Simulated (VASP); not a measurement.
# A slab model of 2 units of SrZrO3 (001), ZrO2 faces on Au(100)

How does 2 units of SrZrO3 (001), ZrO2 faces on Au(100) behave as a surface?

Program: VASP 6.6.1. Level of theory: PBE; plane waves and PAW (Au, Zr_sv, O, Sr_sv). Results are calculated unless marked as measured.

This is a report of a sequence of runs, with most program output left out.

## 1. Set-up

The cell holds 21 atoms: 8 Au, 3 Zr, 8 O and 2 Sr. Cell: a = 4.100 Å, b = 4.100 Å, c = 34.417 Å, α = 90.0°, β = 90.0°, γ = 90.0°. Vacuum lies along c.

## 2. Surface relaxation

All atoms relax at the fixed cell.

Input file INCAR:

```
SYSTEM = Sr2Zr3Au8O8
PREC = Normal
ENCUT = 400
EDIFF = 1E-05
NELM = 120
ISMEAR = -1
SIGMA = 0.1
LREAL = Auto
ALGO = Fast
GGA = PE
NBANDS = 119
LASPH = .TRUE.
LORBIT = 11
LWAVE = .FALSE.
LCHARG = .FALSE.
KPAR = 4
IBRION = 2
NSW = 40
ISIF = 2
EDIFFG = -0.03
POTIM = 0.4
MAXMIX = 40
IDIPOL = 3
LDIPOL = .TRUE.
DIPOL = 0.5 0.5 0.517
```

Input file POSCAR:

```
Sr2Zr3Au8O8
1.0
    4.1000000000      0.0000000000      0.0000000000
    0.0000000000      4.1000000000      0.0000000000
    0.0000000000      0.0000000000     34.4171054002
Au Zr O Sr
8 3 8 2
Direct
    0.0000000000      0.5000000000      0.2614978772
    0.5000000000      0.0000000000      0.2614978772
    0.0000000000      0.0000000000      0.3205393076
    0.5000000000      0.5000000000      0.3205393076
    0.0000000000      0.5000000000      0.3795807380
    0.5000000000      0.0000000000      0.3795807380
    0.0000000000      0.0000000000      0.4386221684
    0.5000000000      0.5000000000      0.4386221684
    0.5000000000      0.0000000000      0.5002485014
    0.5000000000      0.0000000000      0.6193753121
    0.5000000000      0.0000000000      0.7385021228
    0.0000000000      0.0000000000      0.5002485014
    0.5000000000      0.5000000000      0.5002485014
    0.5000000000      0.0000000000      0.5598119068
    0.0000000000      0.0000000000      0.6193753121
    0.5000000000      0.5000000000      0.6193753121
    0.5000000000      0.0000000000      0.6789387175
    0.0000000000      0.0000000000      0.7385021228
    0.5000000000      0.5000000000      0.7385021228
    0.0000000000      0.5000000000      0.5598119068
    0.0000000000      0.5000000000      0.6789387175
```

Input file KPOINTS:

```
Automatic mesh
0
Gamma
8 8 1
0 0 0
```

PAW data sets: Au, Zr_sv, O and Sr_sv (PBE family, release 64).

Started as:

```bash
mpirun -np 4 vasp_std
```

Run time: 43 min. Hardware: 4 MPI ranks of Intel Xeon 6975P-C (Granite Rapids), shared host; peak memory 2.5 GiB.

The steps of the relaxation (22 of 40):

```tsv
step	energy less that of the first step (eV)	largest force (eV/Å)
1	0.0000	2.7733
3	-0.6606	1.1907
5	-0.7762	0.9722
7	-0.8649	0.9790
8	-0.9207	0.3897
10	-0.9642	0.6438
12	-0.9902	0.6892
14	-1.0143	1.2227
16	-1.0660	0.3668
18	-1.1260	0.4006
20	-1.1496	0.2648
21	-1.1515	0.4217
23	-1.1665	0.4701
25	-1.1844	0.3327
27	-1.1967	0.2883
29	-1.1990	0.4103
31	-1.2053	0.1638
33	-1.2087	0.1125
34	-1.2097	0.2855
36	-1.2124	0.1502
38	-1.2139	0.0943
40	-1.2142	0.0406
```

The atoms that moved most (Å):

```tsv
atom	dx	dy	dz	length
Au1	0.000	0.000	-0.470	0.470
Au2	0.000	0.000	-0.468	0.468
Au3	0.000	0.000	-0.412	0.412
Au4	0.000	0.000	-0.412	0.412
Sr21	0.000	0.000	0.387	0.387
Au5	0.000	0.000	-0.344	0.344
Au6	0.000	0.000	-0.310	0.310
O13	0.000	0.000	0.298	0.298
```

Final coordinates:

```xyz
21
Lattice="4.1000 0.0000 0.0000 0.0000 4.1000 0.0000 0.0000 0.0000 34.4171" Properties=species:S:1:pos:R:3
Au    0.0000    2.0500    8.5299
Au    2.0500    0.0000    8.5315
Au    0.0000    0.0000   10.6203
Au    2.0500    2.0500   10.6203
Au    0.0000    2.0500   12.7197
Au    2.0500    0.0000   12.7537
Au    0.0000    0.0000   14.8325
Au    2.0500    2.0500   14.8325
Zr    2.0500    0.0000   17.3864
Zr    2.0500    0.0000   21.5183
Zr    2.0500    0.0000   25.6220
O     0.0000    0.0000   17.5148
O     2.0500    2.0500   17.5148
O     2.0500    0.0000   19.4179
O     0.0000    0.0000   21.5278
O     2.0500    2.0500   21.5278
O     2.0500    0.0000   23.6357
O     0.0000    0.0000   25.6317
O     2.0500    2.0500   25.6317
Sr    0.0000    2.0500   19.3830
Sr    0.0000    2.0500   23.7544
```

The run used up its steps with a largest force of 0.04 eV/Å at its last finished step, so it is continued.

## 3. Going on with the relaxation

The relaxation goes on from where it stopped.

Changes to INCAR since step 2:

```diff
@@ -16,3 +16,3 @@
 KPAR = 4
-IBRION = 2
+IBRION = 1
 NSW = 40
@@ -20,3 +20,3 @@
 EDIFFG = -0.03
-POTIM = 0.4
+POTIM = 0.3
 MAXMIX = 40
```

Input file POSCAR:

```
Sr2Zr3Au8O8
1.0
    4.1000000000      0.0000000000      0.0000000000
    0.0000000000      4.1000000000      0.0000000000
    0.0000000000      0.0000000000     34.4171054002
Au Zr O Sr
8 3 8 2
Direct
    0.0000000000      0.5000000000      0.2478399767
    0.5000000000      0.0000000000      0.2478867222
    0.0000000000      0.0000000000      0.3085771142
    0.5000000000      0.5000000000      0.3085771142
    0.0000000000      0.5000000000      0.3695738755
    0.5000000000      0.0000000000      0.3705612677
    0.0000000000      0.0000000000      0.4309640359
    0.5000000000      0.5000000000      0.4309640359
    0.5000000000      0.0000000000      0.5051668409
    0.5000000000      0.0000000000      0.6252199760
    0.5000000000      0.0000000000      0.7444546858
    0.0000000000      0.0000000000      0.5088968844
    0.5000000000      0.5000000000      0.5088968844
    0.5000000000      0.0000000000      0.5641923832
    0.0000000000      0.0000000000      0.6254978518
    0.5000000000      0.5000000000      0.6254978518
    0.5000000000      0.0000000000      0.6867437777
    0.0000000000      0.0000000000      0.7447378679
    0.5000000000      0.5000000000      0.7447378679
    0.0000000000      0.5000000000      0.5631790775
    0.0000000000      0.5000000000      0.6901931481
```

KPOINTS is that of step 2.

Started as:

```bash
mpirun -np 4 vasp_std
```

Elapsed: 3 min, on 4 MPI ranks; peak memory 2.3 GiB.

The run keeps the 8 symmetry operations of its start, so it cannot find a distortion of lower symmetry.

No atom moved by 0.005 Å in the relaxation.

Numbers from this step:

```
electronic cycles                               : 48
electrons                                       : 192
free energy (TOTEN)                             : -133.9443 eV
energy at zero smearing                         : -133.9028 eV
Fermi energy                                    : 1.797 eV
labelled metallic, from the levels on this mesh : yes
dipole moment                                   : 0, 0, -0.1249 e·Å
```

The run ended after 2 ionic steps, 0.000 eV below its first step, once the forces on the free atoms met EDIFFG = -0.03.

Only the dipole across the slab is computed (IDIPOL = 3); zeros along the plane are no results.

VASP counts the dipole in electrons times Å, so a positive number points the physical dipole along −c.

## 4. Potential and states of the slab

A static run writes the electrostatic potential without exchange and correlation (LVHAR), which is flat in the vacuum and gives the level to count from. The dipole correction cancels the field that unlike faces would set up across the vacuum.

Input file INCAR:

```
SYSTEM = Sr2Zr3Au8O8
PREC = Normal
ENCUT = 400
EDIFF = 1E-06
NELM = 120
ISMEAR = -1
SIGMA = 0.1
LREAL = Auto
ALGO = Fast
GGA = PE
NBANDS = 144
LASPH = .TRUE.
LORBIT = 11
LWAVE = .FALSE.
LCHARG = .TRUE.
IDIPOL = 3
LDIPOL = .TRUE.
DIPOL = 0.5 0.5 0.517
LVHAR = .TRUE.
LVACPOTAV = .TRUE.
LELF = .TRUE.
NEDOS = 1500
```

Input file POSCAR:

```
Sr2Zr3Au8O8
1.0
    4.1000000000      0.0000000000      0.0000000000
    0.0000000000      4.1000000000      0.0000000000
    0.0000000000      0.0000000000     34.4171054002
Au Zr O Sr
8 3 8 2
Direct
    0.0000000000      0.5000000000      0.2478354552
    0.5000000000      0.0000000000      0.2478816787
    0.0000000000      0.0000000000      0.3085663022
    0.5000000000      0.5000000000      0.3085663022
    0.0000000000      0.5000000000      0.3695865273
    0.5000000000      0.0000000000      0.3705666978
    0.0000000000      0.0000000000      0.4309404258
    0.5000000000      0.5000000000      0.4309404258
    0.5000000000      0.0000000000      0.5051447222
    0.5000000000      0.0000000000      0.6252044893
    0.5000000000      0.0000000000      0.7444167340
    0.0000000000      0.0000000000      0.5089197880
    0.5000000000      0.5000000000      0.5089197880
    0.5000000000      0.0000000000      0.5642283096
    0.0000000000      0.0000000000      0.6254935377
    0.5000000000      0.5000000000      0.6254935377
    0.5000000000      0.0000000000      0.6867765274
    0.0000000000      0.0000000000      0.7447510797
    0.5000000000      0.5000000000      0.7447510797
    0.0000000000      0.5000000000      0.5631943686
    0.0000000000      0.5000000000      0.6901814629
```

KPOINTS is that of step 3.

Started as:

```bash
mpirun -np 4 vasp_std
```

It took 9 min on 4 MPI ranks; peak memory 1 GiB.

Numbers from this step:

| Quantity | Value |
| --- | --- |
| electronic cycles | 93 |
| DOS at the Fermi level | 2.379 states/eV/cell |
| dipole moment | 0, 0, -0.1245 e·Å |
| vacuum levels | 5.526, 6.862 eV |
| work functions of the upper and lower face | 3.729, 5.066 eV |

The density of states has structure finer than the step of the table below, so its rows give means over 0.5 eV, whole bins alone (the curve runs from -12.0 to 7.95 eV). Peaks (eV: height): total -3.38: 34.2, -2.10: 34.4, 7.31: 20.3; Au s -6.49: 1.46, -5.94: 1.36, 2.47: 1.28, 5.12: 0.894; Au p 3.02: 0.69, 4.02: 0.697, 5.12: 0.877, 7.50: 1.06; Au d -4.02: 18.9, -3.29: 17.3, -2.37: 18.7; Zr p -3.56: 0.377, -2.10: 0.233, 3.66: 0.0557.

Means over bins of 0.091 eV. Table of density of states by energy, zero at the Fermi level; means over each step; 7 of 8 lines; values in states/eV/cell:

```tsv
energy (eV)	total	Au s	Au p	Au d	Zr p	Zr d	O p
-10.0	0	0	0	0	0	0	0
-9.5	0.00352	0.00196	1.4e-5	0	0	0	0
-9.0	0.186	0.104	0.00332	6.4e-4	5.2e-5	6.3e-5	9.7e-5
-8.5	0.547	0.299	0.0153	0.00552	1.6e-4	2.3e-4	4.1e-4
-8.0	0.682	0.353	0.0283	0.0205	1.8e-4	4.0e-4	7.0e-4
-7.5	1.25	0.586	0.0689	0.0971	5.2e-4	0.00126	0.00251
-7.0	2.17	0.806	0.106	0.494	8.5e-4	0.00297	0.00640
-6.5	6.11	1.29	0.200	2.98	0.00114	0.00826	0.0179
-6.0	12.5	1.29	0.300	8.25	0.00188	0.0276	0.0688
-5.5	14.5	0.790	0.360	9.58	0.00500	0.289	0.710
-5.0	23.2	0.270	0.426	11.8	0.0565	1.67	4.27
-4.5	29.6	0.296	0.453	14.4	0.112	1.94	6.14
-4.0	31.3	0.294	0.544	17.6	0.154	1.18	5.35
-3.5	32.6	0.238	0.403	15.5	0.338	1.48	7.97
-3.0	27.0	0.225	0.329	15.8	0.173	0.682	5.14
-2.5	31.6	0.229	0.284	18.1	0.190	0.386	7.14
-2.0	32.6	0.243	0.202	16.7	0.217	0.297	9.59
-1.5	16.8	0.273	0.161	5.80	0.146	0.108	7.06
-1.0	5.28	0.337	0.231	1.63	0.0219	0.0170	1.87
-0.5	2.77	0.435	0.269	1.08	0.00283	0.00977	0.305
0.0	2.59	0.452	0.348	0.945	0.00320	0.0117	0.112
0.5	2.54	0.423	0.425	0.755	0.00440	0.0187	0.102
1.0	2.75	0.546	0.474	0.724	0.00353	0.0361	0.0835
1.5	2.86	0.585	0.477	0.695	0.00538	0.0835	0.0852
2.0	3.05	0.527	0.446	0.549	0.00654	0.396	0.0935
2.5	6.79	1.12	0.563	0.883	0.0162	1.68	0.235
3.0	7.94	0.667	0.649	0.627	0.0317	2.59	0.370
3.5	7.99	0.476	0.459	0.423	0.0491	3.01	0.525
4.0	10.3	0.439	0.624	0.478	0.0508	4.10	0.831
4.5	12.7	0.579	0.605	0.493	0.0337	5.11	1.20
5.0	13.1	0.796	0.787	0.527	0.0315	3.75	0.981
5.5	12.7	0.687	0.753	0.478	0.0350	2.17	0.755
6.0	13.5	0.484	0.696	0.366	0.0321	1.69	0.982
6.5	15.9	0.598	0.747	0.368	0.0335	1.92	1.10
7.0	18.0	0.538	0.904	0.418	0.0347	1.92	1.01
7.5	17.5	0.499	1.01	0.482	0.0301	1.95	0.957
```

The planar average of the electrostatic potential oscillates, so the rows of the table below give means over windows of 2.2 Å about each position, cut where the curve ends. Its maxima inside the range that stand out by 2 % of the span (Å: eV): 3.8: 5.07, 9.5: -0.714, 11.7: -0.497, 13.8: -0.728, 16.2: 1.72, 18.5: -0.749, 20.4: -0.0565, 22.6: 0.428, 24.6: -1.38. Its minima: 8.5: -15.6, 10.7: -16.0, 12.7: -16.0, 14.9: -15.8, 17.5: -14.3, 19.4: -6.22, 21.5: -14.3, 23.7: -6.28, 25.6: -14.1.

Zero at the Fermi level. Planar average of the electrostatic potential against height; means over each step:

```tsv
height (Å)	planar average of the electrostatic potential (eV)
1.10	4.75
3.30	5.07
5.50	5.03
7.70	-3.98
9.90	-9.02
12.10	-8.87
14.30	-8.79
16.50	-4.36
18.70	-4.86
20.90	-6.23
23.10	-3.08
25.30	-6.75
27.50	3.14
29.70	3.73
31.90	3.73
34.10	3.73
```

Density of states in the PAW spheres, an atom over height of the layer and energy from the Fermi level.

Ten even steps from '_' (0.00 states/eV) to '@' (3.10 states/eV), each cell a mean:
```
________________________
________________________
________________________
________________________
..__..__..__..__..____..
------::--__--..::::__::
####****++__--..----__--
@@##******__::..::..__--
@@++**++##__::....____..
%%++++**##..::..::::__::
##==++++##..::::::==__::
##**####%%..::....==__..
++######**..::..::--__::
==**++++**::::..::==__..
--++====++::::__....____
--++======______________
::++++**--______________
..--====..______________
__....::________________
________________________
________________________
________________________
```
Columns: height of the layer (Å) from 8.5 to 25.6 (not evenly spaced); rows upwards: energy from the Fermi level (eV) from -7.9 to 0.5.

Valence density in the ca plane at fractional y = 0.000, with atoms of Au and Zr and O within 0.2 Å of it. It is the smooth field of the valence electrons, not physical close to the nuclei.

Ten even steps from '0' (0.0 e/Å³) to '9' (7.3 e/Å³), each cell a mean:
```
00001244310015741000000157410000001475100000
00000122100001210000000012100000000121000000
00000000000001100000000001000000000010000000
22210000000013310012100123200012100232000000
45310000000036631147510256410267312565200000
45420000000147741159621267520289412576200000
34310000000024420024310145310134201354100000
11100000000001100000000011100000000111000000
00000011100001100000000011000000000011000000
00000233210003420000000134200000000243000000
00001355310016951000000169510000001596100000
```
Columns run along c (16.0 Å, from fractional 0.36 to 0.83 of the cell), rows up along a (4.1 Å). Atoms in or near the plane, at fractional coordinates: Au at (0.37, 0.50), Au at (0.43, 0.00), Zr at (0.51, 0.50), Zr at (0.63, 0.50), Zr at (0.74, 0.50), O at (0.51, 0.00), O at (0.56, 0.50), O at (0.63, 0.00), O at (0.69, 0.50), O at (0.74, 0.00).

ELF in the ca plane at fractional y = 0.000, with atoms of Au and Zr and O within 0.2 Å of it. It is the smooth field of the valence electrons, not physical close to the nuclei.

Ten even steps from '0' (0.00) to '9' (0.82), each cell a mean:
```
11124200032279899510004898996100027988986500
22223322342257886211101588863112113788864350
33332334432113431146641134321257521233211120
22233222221158862389982378841599951688630010
00023211211499995598893699983797973999972010
00023211111599996596794699983795874999982000
10133222221279994499993499962699962899851020
33332233331124531268861135421388731355310010
23222333442135654113411356541124312456532210
11123310132279998400003799995100016999985500
11124200032288579520006995797200037966986200
```
Columns run along c (16.0 Å, from fractional 0.36 to 0.83 of the cell), rows up along a (4.1 Å). Atoms in or near the plane, at fractional coordinates: Au at (0.37, 0.50), Au at (0.43, 0.00), Zr at (0.51, 0.50), Zr at (0.63, 0.50), Zr at (0.74, 0.50), O at (0.51, 0.00), O at (0.56, 0.50), O at (0.63, 0.00), O at (0.69, 0.50), O at (0.74, 0.00).

Electrostatic potential energy in the ca plane at fractional y = 0.000, with atoms of Au and Zr and O within 0.2 Å of it. With pseudopotentials it is smooth inside the atoms' cores, unlike the true potential.

Values in eV, 6 rows by 16 columns, each cell a mean:
```
  4  -7 -50 -14  -4 -22   5   5  -4 -21   5   5  -2 -23   5   6
-16  -1  -6   1 -11 -16   3   4  -7 -17   2   3  -6 -19   1   5
-59 -15   5   2 -42 -53 -19 -27 -35 -56 -14 -35 -31 -58 -10   4
-51 -11   4   2 -35 -46 -12 -18 -29 -49  -8 -23 -25 -52  -7   4
 -5   0 -17  -2  -4  -8   4   5  -2  -8   4   5  -1  -9   3   5
  5 -10 -58 -18  -8 -31   5   5  -8 -30   5   5  -5 -33   5   6
```
Columns run along c (16.0 Å, from fractional 0.36 to 0.83 of the cell; values clipped at the 3rd and 97th percentile), rows up along a (4.1 Å). Atoms in or near the plane, at fractional coordinates: Au at (0.37, 0.50), Au at (0.43, 0.00), Zr at (0.51, 0.50), Zr at (0.63, 0.50), Zr at (0.74, 0.50), O at (0.51, 0.00), O at (0.56, 0.50), O at (0.63, 0.00), O at (0.69, 0.50), O at (0.74, 0.00).

The map of layer states is cut here 0.5 eV above the Fermi level, so it leaves out the states above that.

The vacuum level lies 3.73 eV above the Fermi level at the upper face; the two faces differ by 1.34 eV, the step that the slab's dipole of -0.124 e·Å makes.

VASP counts the dipole in electrons times Å, so a positive number points the physical dipole along −c.

The program found no field-free point at its default tolerance, and its printed vacuum level lies off the flat part of the planar average, by -0.02 eV at the upper face; the levels here are read from the flat part.

On this mesh the fine structure of the density of states is sampling noise, and high empty states may be cut by the number of bands.

## 5. The slab in a field, field -0.1

A field across the slab, with the atoms held, gives the electronic response: the dipole changes linearly with the field, and the energy has a linear term from the slab's own dipole and a quadratic one from its polarisability.

Input file INCAR:

```
SYSTEM = Sr2Zr3Au8O8
PREC = Normal
ENCUT = 400
EDIFF = 1E-06
NELM = 120
ISMEAR = -1
SIGMA = 0.1
LREAL = Auto
ALGO = Fast
GGA = PE
NBANDS = 119
LASPH = .TRUE.
LORBIT = 11
LWAVE = .FALSE.
LCHARG = .FALSE.
KPAR = 4
IDIPOL = 3
LDIPOL = .TRUE.
DIPOL = 0.5 0.5 0.517
EFIELD = -0.1
LVHAR = .TRUE.
```

POSCAR is that of step 4.

KPOINTS is that of step 4.

Started as:

```bash
mpirun -np 4 vasp_std
```

Wall time 4.8 min (4 MPI ranks); peak memory 2.2 GiB.

This step gave:

```yaml
electronic_cycles: 57
free_energy_toten: -133.9650 eV
energy_at_zero_smearing: -133.9233 eV
fermi_energy: 1.682 eV
dipole_moment: 0, 0, -0.2894 e·Å
```

(Continued in part 2 of 2.)

[Lines on the potential files, build, host, timing and source positions are cut from VASP's logs without a mark.]

[Logs are printed without paths, hosts, clocks, repeated set-up lines and the standing remarks that a program may print on its own settings, such as how far it seeks lower states.]

[Hosts, paths, dates, database ids (printed as entryN), source tags and the programs' standing remarks are cut or masked in the printed files.]

[In band tables of VASP the shares of atoms and orbitals are scaled to a sum of 1 inside the atoms' spheres.]

[Runs that stopped without an error message from VASP are left out.]
